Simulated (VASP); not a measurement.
Method: PBE GGA, VASP's PBE PAW potentials (set 64) (plane waves; VASP).

Gaps are without spin-orbit coupling.

| Property | Result |
|---|---|
| volume per atom | 27.76 Å³/atom |
| band gap (over mesh and band path) | 0.40 eV |
| smallest direct gap (over mesh and band path) | 1.11 eV |

Q: Which relaxed crystal gives these values?
A) ZrSe2, P-3m1 (164)
B) Li2O, Fm-3m (225)
C) ZnS, F-43m (216)
D) ZnF2, P4_2/mnm (136)

A: A, ZrSe2, P-3m1 (164)
